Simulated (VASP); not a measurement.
A convergence study with VASP on Zr (hcp): one setting is varied, all else stays as given below, so the limit is that of these other settings. The cell's lengths are 1 % over those of the tabulated start and one atom is moved, so it is off equilibrium.

```
Zr
1.0
    1.63115    -2.82524     0.00000
    1.63115     2.82524     0.00000
    0.00000     0.00000     5.20150
Zr
2
Direct
  0.33333   0.66667   0.25000
  0.68524   0.35191   0.75000
```

Calculation: PBE GGA, VASP's PBE PAW potentials (set 64) (plane waves; VASP). The tightest run used: 1000 eV cut-off, 14×14×8 Γ-centred mesh, first-order Methfessel-Paxton smearing of 0.10 eV, potentials Zr_sv.

**Question.** The settings run are ENCUT = 150; ENCUT = 200; ENCUT = 250; ENCUT = 300; ENCUT = 350; ENCUT = 400; ENCUT = 450; ENCUT = 500; ENCUT = 550; ENCUT = 600; ENCUT = 650; ENCUT = 700; ENCUT = 750; ENCUT = 800; ENCUT = 850; ENCUT = 1000. From which on does the energy per atom stay within 0.002 eV/atom of the tightest run?

**Answer.** From ENCUT = 400 on: it is off by 0.0006 there and by no more than 0.002 in any finer run, while ENCUT = 350 is off by 0.0053.
```
setting       E (eV/atom)  pressure (GPa)  largest force (eV/Å)  plane waves  difference judged (eV/atom)
------------  -----------  --------------  --------------------  -----------  ---------------------------
ENCUT = 150       -7.3928         -149.70                 0.037          214                       1.1224
ENCUT = 200       -8.4574          -16.87                 0.063          318                       0.0578
ENCUT = 250       -8.5032           -2.15                 0.059          446                       0.0120
ENCUT = 300       -8.5068           -2.79                 0.060          580                       0.0084
ENCUT = 350       -8.5099           -2.86                 0.059          733                       0.0053
ENCUT = 400       -8.5146           -2.33                 0.060          892                       0.0006
ENCUT = 450       -8.5156           -2.11                 0.060         1085                       0.0004
ENCUT = 500       -8.5154           -2.14                 0.060         1236                       0.0002
ENCUT = 550       -8.5153           -2.17                 0.060         1430                       0.0001
ENCUT = 600       -8.5154           -2.15                 0.060         1640                       0.0002
ENCUT = 650       -8.5154           -2.11                 0.060         1822                       0.0002
ENCUT = 700       -8.5154           -2.10                 0.060         2032                       0.0002
ENCUT = 750       -8.5155           -2.11                 0.060         2261                       0.0003
ENCUT = 800       -8.5155           -2.11                 0.060         2492                       0.0003
ENCUT = 850       -8.5154           -2.09                 0.060         2715                       0.0002
ENCUT = 1000      -8.5152           -2.09                 0.060         3507                       0.0000
```

Left out are rungs that failed or repeat a setting and relaxations that didn't move; long series are thinned to 24 rows.

The compound is Zr in the hcp structure. The cell was not relaxed at this level, it is distorted from the ideal structure.
